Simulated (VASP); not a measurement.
# Ba3Sr (Pm-3m) in VASP: a series of runs

The runs below take Ba3Sr through single point, relaxation of volume and atoms at fixed shape, with PBEsol.

Everything below comes from runs of VASP 6.6.1. Logs are shortened: lines on timing, memory, paths and dates and some standing lists are left out, and cuts for length are marked.

### Step 1. The cell of the first run

It takes space group Pm-3m (No. 221, cubic). Conventional cell: a = 6.138 Å, b = 6.138 Å, c = 6.138 Å, α = 90.00°, β = 90.00°, γ = 90.00°. Within 5.7 Å of Ba (site symmetry 4/mmm) lie 8 Ba at 4.34 Å and 4 Sr at 4.34 Å. Sr (site symmetry m-3m) has 12 Ba at 4.34 Å within 5.7 Å.

### Step 2. Single point, PBEsol

Contents of INCAR:

```
SYSTEM = Ba3Sr
  PREC = Accurate
  ENCUT = 520
  EDIFF = 1E-7
  ISMEAR = -1
  SIGMA = 0.05
  LREAL = .False.
  LASPH = .True.
  NELM = 100
  ALGO = Normal
  ISIF = 2
  LWAVE = .False.
  LCHARG = .True.
  GGA = PS
  LELF = .True.
  LVHAR = .True.
  NBANDS = 28
```

Contents of KPOINTS:

```
regular mesh
0
Gamma
  4 4 4
  0 0 0
```

Contents of POSCAR:

```
Ba3Sr
1.0
    6.1384755880      0.0000000000      0.0000000000
    0.0000000000      6.1384755880      0.0000000000
    0.0000000000      0.0000000000      6.1384755880
Ba Sr
3 1
Direct
    0.0000000000      0.0000000000      0.0000000000
    0.0000000000      0.5000000000      0.5000000000
    0.5000000000      0.0000000000      0.5000000000
    0.5000000000      0.5000000000      0.0000000000
```

Potentials or basis: VASP PAW PBE potentials, release 64 (Ba_sv, Sr_sv).

Run with:

```sh
cat potpaw_PBE.64/Ba_sv/POTCAR potpaw_PBE.64/Sr_sv/POTCAR > POTCAR
mpirun -np 1 vasp_std > vasp.out
```

OUTCAR:

```text
SYSTEM = Ba3Sr
   PREC = Accurate
   ENCUT = 520
   EDIFF = 1E-7
   ISMEAR = -1
   LREAL = .False.
   LASPH = .True.
   NELM = 100
   ISIF = 2
   GGA = PS

 ion  position               nearest neighbor table
   1  0.000  0.000  0.000-   2 4.34   3 4.34   4 4.34   2 4.34   3 4.34   2 4.34   4 4.34   2 4.34
                             3 4.34   4 4.34   3 4.34   4 4.34
   2  0.000  0.500  0.500-   1 4.34   3 4.34   4 4.34   1 4.34   4 4.34   1 4.34   3 4.34   1 4.34
                             3 4.34   4 4.34   4 4.34   3 4.34
   3  0.500  0.000  0.500-   1 4.34   2 4.34   4 4.34   1 4.34   4 4.34   2 4.34   4 4.34   4 4.34
                             1 4.34   2 4.34   1 4.34   2 4.34
   4  0.500  0.500  0.000-   1 4.34   2 4.34   3 4.34   2 4.34   3 4.34   1 4.34   3 4.34   3 4.34
                             1 4.34   2 4.34   2 4.34   1 4.34

  LATTYP: Found a simple cubic cell.
 ALAT       =     6.1384755880

  Lattice vectors:

 A1 = (   6.1384755880,   0.0000000000,   0.0000000000)
 A2 = (   0.0000000000,   6.1384755880,   0.0000000000)
 A3 = (   0.0000000000,   0.0000000000,   6.1384755880)

Analysis of symmetry for initial positions (statically):
=====================================================================
 Subroutine PRICEL returns:
 Original cell was already a primitive cell.

 Routine SETGRP: Setting up the symmetry group for a
 simple cubic supercell.

 Subroutine GETGRP returns: Found 48 space group operations
 (whereof 16 operations were pure point group operations)
 out of a pool of 48 trial point group operations.

The static configuration has the point symmetry D_4h.
 The point group associated with its full space group is O_h .

Analysis of symmetry for dynamics (positions and initial velocities):
=====================================================================
 Subroutine PRICEL returns:
 Original cell was already a primitive cell.

 Routine SETGRP: Setting up the symmetry group for a
 simple cubic supercell.

 Subroutine GETGRP returns: Found 48 space group operations
 (whereof 16 operations were pure point group operations)
 out of a pool of 48 trial point group operations.

The dynamic configuration has the point symmetry D_4h.
 The point group associated with its full space group is O_h .

 Subroutine INISYM returns: Found 48 space group operations
 (whereof 16 operations are pure point group operations),
 and found     1 'primitive' translations

----------------------------------------------------------------------------------------

                                     Primitive cell

  volume of cell :     231.3032

  direct lattice vectors                    reciprocal lattice vectors
     6.138475588  0.000000000  0.000000000     0.162906895  0.000000000  0.000000000
     0.000000000  6.138475588  0.000000000     0.000000000  0.162906895  0.000000000
     0.000000000  0.000000000  6.138475588     0.000000000  0.000000000  0.162906895

  length of vectors
     6.138475588  6.138475588  6.138475588     0.162906895  0.162906895  0.162906895

  position of ions in fractional coordinates (direct lattice)
     0.000000000  0.000000000  0.000000000
     0.000000000  0.500000000  0.500000000
     0.500000000  0.000000000  0.500000000
     0.500000000  0.500000000  0.000000000

  ion indices of the primitive-cell ions
   primitive index   ion index
                 1           1
                 2           2
                 3           3
                 4           4

----------------------------------------------------------------------------------------

 KPOINTS: regular mesh

Automatic generation of k-mesh.
 Grid dimensions read from file:
 generate k-points for:    4    4    4

 Generating k-lattice:

  Cartesian coordinates                     Fractional coordinates (reciprocal lattice)
     0.040726724  0.000000000  0.000000000     0.250000000  0.000000000  0.000000000
     0.000000000  0.040726724  0.000000000     0.000000000  0.250000000  0.000000000
     0.000000000  0.000000000  0.040726724     0.000000000  0.000000000  0.250000000

  Length of vectors
     0.040726724  0.040726724  0.040726724

  Shift w.r.t. Gamma in fractional coordinates (k-lattice)
     0.000000000  0.000000000  0.000000000

 Subroutine IBZKPT returns following result:
 ===========================================

 Found     10 irreducible k-points:

 Following reciprocal coordinates:
            Coordinates               Weight
  0.000000  0.000000  0.000000      1.000000
  0.250000  0.000000  0.000000      6.000000
  0.500000  0.000000  0.000000      3.000000
  0.250000  0.250000  0.000000     12.000000
  0.500000  0.250000  0.000000     12.000000
  0.500000  0.500000  0.000000      3.000000
  0.250000  0.250000  0.250000      8.000000
  0.500000  0.250000  0.250000     12.000000
  0.500000  0.500000  0.250000      6.000000
  0.500000  0.500000  0.500000      1.000000
   k-points           NKPTS =     10   k-points in BZ     NKDIM =     10   number of bands    NBANDS=     28
   number of dos      NEDOS =    301   number of ions     NIONS =      4
   total plane-waves  NPLWV = 110592
   dimension x,y,z NGX =    48 NGY =   48 NGZ =   48
   dimension x,y,z NGXF=    96 NGYF=   96 NGZF=   96
   ions per type =               3   1
   NGX,Y,Z   is equivalent  to a cutoff of  13.00, 13.00, 13.00 a.u.
   NGXF,Y,Z  is equivalent  to a cutoff of  26.00, 26.00, 26.00 a.u.
 SYSTEM =  Ba3Sr
   PREC   = accura    normal or accurate (medium, high low for compatibility)
   ISTART =      0    job   : 0-new  1-cont  2-samecut
   ICHARG =      2    charge: 1-file 2-atom 10-const
   ISPIN  =      1    spin polarized calculation?
   LNONCOLLINEAR =      F non collinear calculations
   LSORBIT =      F    spin-orbit coupling
   LASPH  =      T    aspherical Exc in radial PAW
   ENCUT  =  520.0 eV  38.22 Ry    6.18 a.u.  11.41 11.41 11.41*2*pi/ulx,y,z
   NELM   =    100;   NELMIN=  2; NELMDL= -5     # of ELM steps
   EDIFF  = 0.1E-06   stopping-criterion for ELM
   LREAL  =      F    real-space projection
   EDIFFG = 0.1E-05   stopping-criterion for IOM
   NSW    =      0    number of steps for IOM
   IBRION =     -1    ionic relax: 0-MD 1-quasi-New 2-CG
   NFREE  =      0    steps in history (QN), initial steepest desc. (CG)
   ISIF   =      2    stress and relaxation
   ISYM   =      2    0-nonsym 1-usesym 2-fastsym
   POTIM  = 0.5000    time-step for ionic-motion
   TEBEG  =    0.0;   TEEND  =   0.0 temperature during run
   PSTRESS=    0.0 pullay stress
   NELECT =      40.0000    total number of electrons
   NUPDOWN=      -1.0000    fix difference up-down
   EMIN   =  10.00;   EMAX   =-10.00  energy-range for DOS
   EFERMI =   0.00;   METHOD = LEGACY
   ISMEAR =    -1;   SIGMA  =   0.05  broadening in eV -4-tet -1-fermi 0-gaus
   EFERMI_NEDOS =   21; number of points for ismear=-14 and -15
   IALGO  =     38    algorithm
   IMIX   =      4    mixing-type and parameters
     AMIX     =   0.40;   BMIX     =  1.00
     AMIX_MAG =   1.60;   BMIX_MAG =  1.00
  volume/ion in A,a.u.               =      57.83       390.23
  Fermi-wavevector in a.u.,A,eV,Ry     =   0.912083  1.723587 11.318621  0.831895
  Thomas-Fermi vector in A             =   2.036437
   LORBIT       =      0    0 simple, 1 ext, 2 COOP (PROOUT), +10 PAW based schemes
   GGA     = PS    functional components
   LHFCALC =     F    Hartree Fock is set to
   AEXX    =    0.0000 exact exchange contribution
   IVDW    =     0    specifies the selected vdW correction
   LEPSILON=     F    determine dielectric tensor
   LRPA    =     F    only Hartree local field effects (RPA)
 non-spin polarized calculation
  energy-cutoff  :      520.00
  volume of cell :      231.30
 maximum number of plane-waves:      6302
 NGX is ok and might be reduce to    48
   NGX = 23   NGY = 23   NGZ = 23

 number of electron      39.9999998 magnetization

 Free energy of the ion-electron system (eV)
  ---------------------------------------------------
  ext. energy  EPLUGINS =         0.00000000
  ---------------------------------------------------
  free energy    TOTEN  =        -8.22949721 eV

  energy without entropy =       -8.17252239  energy(sigma->0) =       -8.20100980

 E-fermi :   1.7484     XC(G=0):  -7.6633

 val. band max:        1.7217110572   @ k =   0.5000   0.2500   0.0000
 cond. band min:       1.8017037040   @ k =   0.2500   0.0000   0.0000
 fundamental gap:      0.0799926467
 Fermi energy:         1.7483692614

 k-point     1 :       0.0000    0.0000    0.0000
  band No.  band energies     occupation
      1     -34.7200      2.00000
      2     -27.0308      2.00000
      3     -26.9722      2.00000
      4     -26.9722      2.00000
      5     -16.7253      2.00000
      6     -16.7253      2.00000
[... 20 lines left out ...]
     27       3.6995      0.00000
     28       3.6995      0.00000

 k-point     2 :       0.2500    0.0000    0.0000
  band No.  band energies     occupation
      1     -34.7200      2.00000
      2     -27.0234      2.00000
      3     -26.9797      2.00000
      4     -26.9722      2.00000
      5     -16.7253      2.00000
      6     -16.7250      2.00000
[... 20 lines left out ...]
     27       3.2556      0.00000
     28       3.9447      0.00000

 k-point     3 :       0.5000    0.0000    0.0000
  band No.  band energies     occupation
      1     -34.7200      2.00000
      2     -27.0113      2.00000
      3     -26.9918      2.00000
      4     -26.9721      2.00000
      5     -16.7252      2.00000
      6     -16.7246      2.00000
[... 20 lines left out ...]
     27       3.4912      0.00000
     28       3.6344      0.00000

 k-point     4 :       0.2500    0.2500    0.0000
  band No.  band energies     occupation
      1     -34.7200      2.00000
      2     -27.0168      2.00000
      3     -26.9820      2.00000
      4     -26.9764      2.00000
      5     -16.7258      2.00000
      6     -16.7249      2.00000
[... 144 lines left out ...]
     27       3.3350      0.00000
     28       3.4236      0.00000

 k-point     9 :       0.5000    0.5000    0.2500
  band No.  band energies     occupation
      1     -34.7200      2.00000
      2     -26.9916      2.00000
      3     -26.9916      2.00000
      4     -26.9916      2.00000
      5     -16.7268      2.00000
      6     -16.7268      2.00000
[... 20 lines left out ...]
     27       3.2943      0.00000
     28       3.3220      0.00000

 k-point    10 :       0.5000    0.5000    0.5000
  band No.  band energies     occupation
      1     -34.7200      2.00000
      2     -26.9915      2.00000
      3     -26.9915      2.00000
      4     -26.9915      2.00000
      5     -16.7274      2.00000
      6     -16.7274      2.00000
[... 20 lines left out ...]
     27       3.4256      0.00000
     28       3.5281      0.00000

------------------------ aborting loop because EDIFF is reached ----------------------------------------

  FORCE on cell =-STRESS in cart. coord.  units (eV):
  Direction    XX          YY          ZZ          XY          YZ          ZX
  --------------------------------------------------------------------------------------
  -------------------------------------------------------------------------------------
  Total        0.0924153      0.0924153      0.0924153      0.0000000     -0.0000000      0.0000000
  in kB        0.6401368      0.6401368      0.6401368      0.0000000     -0.0000000      0.0000000
  external PRESSURE =       0.6401368 kB  Pullay stress =       0.0000000 kB

 VOLUME and BASIS-vectors are now :
 -----------------------------------------------------------------------------
  energy-cutoff  :      520.00
  volume of cell :      231.30
      direct lattice vectors                 reciprocal lattice vectors
     6.138475588  0.000000000  0.000000000     0.162906895  0.000000000  0.000000000
     0.000000000  6.138475588  0.000000000     0.000000000  0.162906895  0.000000000
     0.000000000  0.000000000  6.138475588     0.000000000  0.000000000  0.162906895

 POSITION                                       TOTAL-FORCE (eV/Angst)
 -----------------------------------------------------------------------------------
      0.00000      0.00000      0.00000         0.000000      0.000000      0.000000
      0.00000      3.06924      3.06924         0.000000      0.000000      0.000000
      3.06924      0.00000      3.06924         0.000000      0.000000      0.000000
      3.06924      3.06924      0.00000         0.000000      0.000000      0.000000
 -----------------------------------------------------------------------------------
    total drift:                                0.000000     -0.000000     -0.000000

  FREE ENERGIE OF THE ION-ELECTRON SYSTEM (eV)
  ---------------------------------------------------
  free  energy   TOTEN  =        -8.2294972123 eV

  energy  without entropy=       -8.1725223871  energy(sigma->0) =       -8.20100980
```

It took 60 s on 1 thread of Oxide Virtual Turin-like, shared host; peak memory 0.31 GiB.

Results:

```
Free energy            : -8.2295 eV
Pressure               : 0.1 GPa
Band gap on the k mesh : zero (bands 20 and 21 overlap by 0.26 eV)
```

Levels at points of the mesh, in eV from the Fermi level:
```csv
k point,band 17,band 18,band 19,band 20,band 21,band 22,band 23,band 24
"(0.00, 0.00, 0.00)",-3.08,-1.09,-0.74,-0.74,-0.15,-0.15,-0.15,1.94
"(0.50, 0.00, 0.00)",-1.82,-1.70,-0.26,0.11,0.49,0.49,0.51,0.79
"(0.50, 0.50, 0.00)",-1.05,-0.78,-0.78,-0.41,0.37,0.78,0.83,0.83
"(0.50, 0.50, 0.50)",-1.50,-0.91,-0.91,-0.91,0.83,0.83,0.83,1.29
```

Caveat: the PAW data sets were made with another functional, which shifts forces and pressure a little; spin-orbit coupling is left out, which moves the levels of the heavy elements.

### Step 3. Relaxation of volume and atoms at fixed shape, PBEsol

This run uses another cell than the first one, of 61.33 Å³/atom.

Contents of INCAR:

```
  PREC = Accurate
  ENCUT = 600
  EDIFF = 1E-7
  ISMEAR = -1
  SIGMA = 0.05
  LREAL = F
  LASPH = T
  NELM = 60
  ALGO = Normal
  ISIF = 8
  LWAVE = F
  LCHARG = F
  GGA = PS
  IBRION = 2
  NSW = 80
  EDIFFG = -0.03
```

Contents of KPOINTS:

```
regular mesh
0
Gamma
  4 4 4
```

Contents of POSCAR:

```
Ba3Sr
1.0
    6.2600000000      0.0000000000      0.0000000000
    0.0000000000      6.2600000000      0.0000000000
    0.0000000000      0.0000000000      6.2600000000
Ba Sr
3 1
Direct
    0.0000000000      0.0000000000      0.0000000000
    0.0000000000      0.5000000000      0.5000000000
    0.5000000000      0.0000000000      0.5000000000
    0.5000000000      0.5000000000      0.0000000000
```

Potentials or basis: VASP PAW PBE potentials, release 64 (Ba_sv, Sr_sv).

Run with:

```sh
cat potpaw_PBE.64/Ba_sv/POTCAR potpaw_PBE.64/Sr_sv/POTCAR > POTCAR
mpirun -np 1 vasp_std > vasp.out
```

Run time: 1.8 min. Hardware: 1 thread of Oxide Virtual Turin-like, shared host; peak memory 0.36 GiB.

It converged, with:

```yaml
Free_energy: -8.2297 eV
Relaxed_volume: 58.29 Å³/atom
Relaxed_cell: a = 6.155 Å, b = 6.155 Å, c = 6.155 Å, α = 90.00°, β = 90.00°, γ = 90.00°
Space_group_after_relaxing_to_0.1_Å: Pm-3m (No. 221)
Energy_gained_by_relaxing: 4.7 meV/atom
Ionic_steps: 3
Pressure_after_relaxing: 0.0 GPa
Band_gap_on_the_k_mesh: zero (bands 20 and 21 overlap by 0.25 eV)
```

Step by step:
```tsv
step	energy change (eV)	largest force (eV/Å)	pressure (GPa)	volume (Å³)
1	0.0000	0.0000	-0.47	245.31
2	-0.0140	0.0000	-0.24	239.01
3	-0.0187	0.0000	-0.01	233.15
```

Final structure:
```
Ba Sr
1.0
     6.15474    0.00000    0.00000
     0.00000    6.15474    0.00000
     0.00000    0.00000    6.15474
Ba Sr
3 1
Direct
  0.00000 0.00000 0.00000
  0.00000 0.50000 0.50000
  0.50000 0.00000 0.50000
  0.50000 0.50000 0.00000
```

Levels at points of the mesh, in eV from the Fermi level:
```csv
k point,band 18,band 19,band 20,band 21,band 22,band 23
"(0.00, 0.00, 0.00)",-1.08,-0.73,-0.73,-0.14,-0.14,-0.14
"(0.50, 0.00, 0.00)",-1.70,-0.25,0.11,0.48,0.48,0.51
"(0.50, 0.50, 0.00)",-0.79,-0.79,-0.42,0.37,0.77,0.82
"(0.50, 0.50, 0.50)",-0.91,-0.91,-0.91,0.81,0.81,0.81
```

Caveat: the PAW data sets were made with another functional, which shifts forces and pressure a little; spin-orbit coupling is left out, which moves the levels of the heavy elements.

The gap in the log of VASP goes by the Fermi energy; the results here count the filled bands.